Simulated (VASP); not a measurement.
Calculation: PBE GGA, VASP's PBE PAW potentials (set 64) (plane waves; VASP 6.6.1).

A VASP calculation is set up with these files.

### INCAR
```
ALGO = Normal
EDIFF = 1E-7
ENCUT = 520
GGA = PE
ICHARG = 11
ISMEAR = 0
LASPH = .TRUE.
LCHARG = .FALSE.
LMAXMIX = 6
LORBIT = 11
LREAL = .FALSE.
LWAVE = .FALSE.
NELM = 100
PREC = Accurate
SIGMA = 0.05
SYSTEM = LaB
```

File KPOINTS:
```
k-points along high-symmetry lines
15
Line-mode
Reciprocal
  0.000000   0.000000   0.000000 ! GAMMA
  0.000000   0.500000   0.000000 ! X

  0.000000   0.500000   0.000000 ! X
  0.500000   0.500000   0.000000 ! M

  0.500000   0.500000   0.000000 ! M
  0.000000   0.000000   0.000000 ! GAMMA

  0.000000   0.000000   0.000000 ! GAMMA
  0.500000   0.500000   0.500000 ! R

  0.500000   0.500000   0.500000 ! R
  0.000000   0.500000   0.000000 ! X

  0.500000   0.500000   0.500000 ! R
  0.500000   0.500000   0.000000 ! M
```

POSCAR:
```
LaB
1
    3.4125615875     0.0000000000     0.0000000000
    0.0000000000     3.4125615875     0.0000000000
    0.0000000000     0.0000000000     3.4125615875
La B
1 1
Direct
  0.0000000000   0.0000000000   0.0000000000
  0.5000000000   0.5000000000   0.5000000000
```

POTCAR, in this order: La B (PBE.64 set). Program: vasp_std. Read from the step before: CHGCAR.

The resulting files:

File OSZICAR:
```
       N       E                     dE             d eps       ncg     rms          rms(c)
DAV:   1     0.114332715895E+03    0.11433E+03   -0.52591E+03  1988   0.179E+03
DAV:   2    -0.418216779895E+01   -0.11851E+03   -0.11571E+03  2940   0.240E+02
DAV:   3    -0.112707148647E+02   -0.70885E+01   -0.68250E+01  2893   0.971E+01
DAV:   4    -0.116993941591E+02   -0.42868E+00   -0.41950E+00  3696   0.169E+01
DAV:   5    -0.117199278863E+02   -0.20534E-01   -0.20355E-01  3295   0.357E+00
DAV:   6    -0.117210969354E+02   -0.11690E-02   -0.11684E-02  3623   0.727E-01
DAV:   7    -0.117211425115E+02   -0.45576E-04   -0.45575E-04  3114   0.143E-01
DAV:   8    -0.117211470198E+02   -0.45083E-05   -0.45082E-05  3442   0.442E-02
DAV:   9    -0.117211471799E+02   -0.16011E-06   -0.16058E-06  3013   0.877E-03
DAV:  10    -0.117211471930E+02   -0.13160E-07   -0.12028E-07  2488   0.284E-03
   1 F= -.11721147E+02 E0= -.11720281E+02  d E =-.173213E-02
```

### OUTCAR
```
 val. band max:        8.1591821945   @ k =   0.3929   0.3929   0.0000

 cond. band min:       8.2130081031   @ k =   0.3571   0.3571   0.0000



 k-point     1 :       0.0000    0.0000    0.0000
  band No.  band energies     occupation
      1     -24.0302      2.00000
      2      -7.0187      2.00000
      3      -7.0187      2.00000
      4      -7.0187      2.00000
      5       1.0584      2.00000
      6       7.6330      2.00000
      7       7.6330      2.00000
      8       9.7966      0.00000
      9       9.7966      0.00000
     10       9.7966      0.00000
     11      10.9694      0.00000

 k-point     2 :       0.0000    0.0357    0.0000
  band No.  band energies     occupation
      1     -24.0279      2.00000
      2      -7.0459      2.00000
      3      -7.0163      2.00000
      4      -7.0163      2.00000
      5       1.0850      2.00000
      6       7.6422      2.00000
      7       7.6535      2.00000
      8       9.7722      0.00000
      9       9.7843      0.00000
     10       9.7843      0.00000
     11      10.9689      0.00000

 k-point     3 :       0.0000    0.0714    0.0000
  band No.  band energies     occupation
      1     -24.0209      2.00000
      2      -7.1251      2.00000
      3      -7.0091      2.00000
      4      -7.0091      2.00000
      5       1.1630      2.00000
      6       7.6696      2.00000
      7       7.7064      2.00000
      8       9.7088      0.00000
      9       9.7470      0.00000
     10       9.7470      0.00000
     11      10.9659      0.00000

 k-point     4 :       0.0000    0.1071    0.0000
  band No.  band energies     occupation
      1     -24.0097      2.00000
      2      -7.2493      2.00000
      3      -6.9975      2.00000
      4      -6.9975      2.00000
      5       1.2872      2.00000
      6       7.7147      2.00000
      7       7.7637      2.00000
      8       9.6374      0.00000
      9       9.6840      0.00000
     10       9.6840      0.00000
...
```

The density is held fixed in this step, so its total energy and stress have no physical meaning. The compound is a metal in this structure: band 7 crosses the Fermi level between Γ and X. The printed "val. band max" and "cond. band min" are only the sampled levels next to the Fermi level, and their difference is no band gap.

The structure was generated: LaB was put into the CsCl type type (Pm-3m), which need not be its known phase. It was relaxed first, which changed the volume by -27 %.
